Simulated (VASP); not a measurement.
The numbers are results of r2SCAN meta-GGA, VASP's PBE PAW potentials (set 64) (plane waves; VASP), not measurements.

The input files of a VASP run:

INCAR:
```
SYSTEM=Cs(211) slab
PREC=Normal; ENCUT=400; LREAL=F
LASPH=T
EDIFF=1E-6; NELM=100; NELMIN=4
ALGO=Normal; LMAXMIX=4; LMIXTAU=T
ISMEAR=1; SIGMA=0.1
METAGGA=R2SCAN
LWAVE=F; LCHARG=F; LORBIT=11
LVHAR=T
DIPOL=0.5 0.5 0.5
LDIPOL=T; IDIPOL=3
```

File POSCAR:
```
Cs(211) slab
25.6469350
  0.2116381713   0.0000000000   0.0000000000
  0.0000000000   0.3456036949   0.0000000000
  0.0000000000   0.0000000000   0.9999999992
Cs
4
Cart
  0.1057871152   0.2592027711   0.3503122522
  0.1764126877   0.0864009237   0.4500685679
  0.0352254835   0.2592027711   0.5499314313
  0.1058510561   0.0864009237   0.6496877470
```

KPOINTS:
```
Automatic mesh
0
gamma
  5 3 1
```

POTCAR, in this order: Cs_sv (PBE.64 set). Program: vasp_std. Read from the step before: WAVECAR.

The resulting files:

OSZICAR:
```
       N       E                     dE             d eps       ncg     rms          rms(c)
DAV:   1    -0.996012092604E+02   -0.99601E+02   -0.20236E-05   288   0.320E-02    0.894E-04
DAV:   2    -0.996012084871E+02    0.77329E-06   -0.15770E-06   222   0.927E-03    0.490E-04
DAV:   3    -0.996012110275E+02   -0.25404E-05   -0.28885E-06   180   0.115E-02    0.250E-04
DAV:   4    -0.996012073918E+02    0.36357E-05   -0.40011E-06   168   0.167E-02    0.226E-04
DAV:   5    -0.996012104930E+02   -0.31012E-05   -0.34586E-06   168   0.157E-02    0.124E-04
DAV:   6    -0.996012092573E+02    0.12358E-05   -0.10433E-06   168   0.862E-03    0.120E-04
DAV:   7    -0.996012079797E+02    0.12775E-05   -0.24519E-07   180   0.428E-03    0.103E-04
DAV:   8    -0.996012084953E+02   -0.51556E-06   -0.28297E-07   168   0.488E-03
   1 F= -.99601208E+02 E0= -.99601657E+02  d E =0.134597E-02
```

### OUTCAR
```
------------------------ aborting loop because EDIFF is reached ----------------------------------------
  FORCE on cell =-STRESS in cart. coord.  units (eV):
  Direction    XX          YY          ZZ          XY          YZ          ZX
  --------------------------------------------------------------------------------------
  Total       -0.0208668     -0.2697151     -0.5449717      0.0000000      0.0000000      0.0845461
  in kB       -0.0270949     -0.3502169     -0.7076292      0.0000000      0.0000000      0.1097806
  external PRESSURE =      -0.3616470 kB  Pullay stress =       0.0000000 kB
  volume of cell :     1233.90
      direct lattice vectors                 reciprocal lattice vectors
     5.427870422  0.000000000  0.000000000     0.184234317  0.000000000  0.000000000
     0.000000000  8.863675498  0.000000000     0.000000000  0.112820015  0.000000000
     0.000000000  0.000000000 25.646934979     0.000000000  0.000000000  0.038991014
 POSITION                                       TOTAL-FORCE (eV/Angst)
 -----------------------------------------------------------------------------------
      2.71312      6.64776      8.98444        -0.019552     -0.000000      0.059275
      4.52444      2.21592     11.54288         0.027801      0.000000      0.006305
      0.90343      6.64776     14.10406        -0.027801     -0.000000     -0.006305
      2.71476      2.21592     16.66250         0.019552     -0.000000     -0.059275
 -----------------------------------------------------------------------------------
    total drift:                               -0.000000      0.000000     -0.000000
  FREE ENERGIE OF THE ION-ELECTRON SYSTEM (eV)
  ---------------------------------------------------
  free  energy   TOTEN  =       -99.6012084953 eV

  energy  without entropy=      -99.6025544644  energy(sigma->0) =      -99.60165715

 total charge

# of ion       s       p       d       tot
------------------------------------------
    1        1.878   4.700   0.005   6.583
    2        1.877   4.703   0.006   6.586
    3        1.877   4.703   0.006   6.586
    4        1.878   4.700   0.005   6.583
--------------------------------------------------
tot          7.510  18.805   0.022  26.338
```
(Selected blocks of OUTCAR.)

### OUTCAR
```
 val. band max:       -0.9920134747   @ k =   0.2000   0.3333   0.0000

 cond. band min:      -0.8804792785   @ k =   0.0000   0.3333   0.0000


 Fermi energy:        -0.9304862839

 k-point     1 :       0.0000    0.0000    0.0000
  band No.  band energies     occupation
      1     -26.1085      2.00000
      2     -26.1085      2.00000
      3     -25.7066      2.00000
      4     -25.7040      2.00000
      5     -12.5487      2.00000
      6     -12.5480      2.00000
      7     -12.5331      2.00000
      8     -12.5323      2.00000
      9     -12.4740      2.00000
     10     -12.4738      2.00000
     11     -12.1514      2.00000
     12     -12.1488      2.00000
     13     -12.1349      2.00000
     14     -12.0976      2.00000
     15     -12.0968      2.00000
     16     -12.0924      2.00000
     17      -2.3435      2.00000
     18      -1.7004      2.00000
     19      -0.8060     -0.07080
     20      -0.4607     -0.00000
     21      -0.0737     -0.00000
     22      -0.0012     -0.00000

 k-point     2 :       0.2000    0.0000    0.0000
  band No.  band energies     occupation
      1     -26.1076      2.00000
      2     -26.1076      2.00000
      3     -25.7057      2.00000
      4     -25.7033      2.00000
      5     -12.5458      2.00000
      6     -12.5454      2.00000
      7     -12.5300      2.00000
      8     -12.5294      2.00000
      9     -12.5009      2.00000
     10     -12.5006      2.00000
     11     -12.1481      2.00000
     12     -12.1465      2.00000
     13     -12.1334      2.00000
     14     -12.1216      2.00000
     15     -12.1163      2.00000
     16     -12.0975      2.00000
     17      -2.0616      2.00000
     18      -1.4312      2.00000
     19      -0.5876     -0.00001
     20      -0.2182     -0.00000
     21      -0.0720     -0.00000
     22       0.1357     -0.00000

 k-point     3 :       0.4000    0.0000    0.0000
  band No.  band energies     occupation
      1     -26.1063      2.00000
...
```

This is a static run: the electronic steps converged, but the atoms were held fixed and forces of up to 0.06 eV/Å remain. The slab is a metal, with bands crossing the Fermi energy, so the space between the printed band edges is an effect of the coarse k-mesh and not a gap.  Unless said otherwise, spin-orbit coupling is left out, though it shifts the bands of the heavy elements here.

The cell is a thin slab with vacuum, built from Cs (bcc): (211) face.
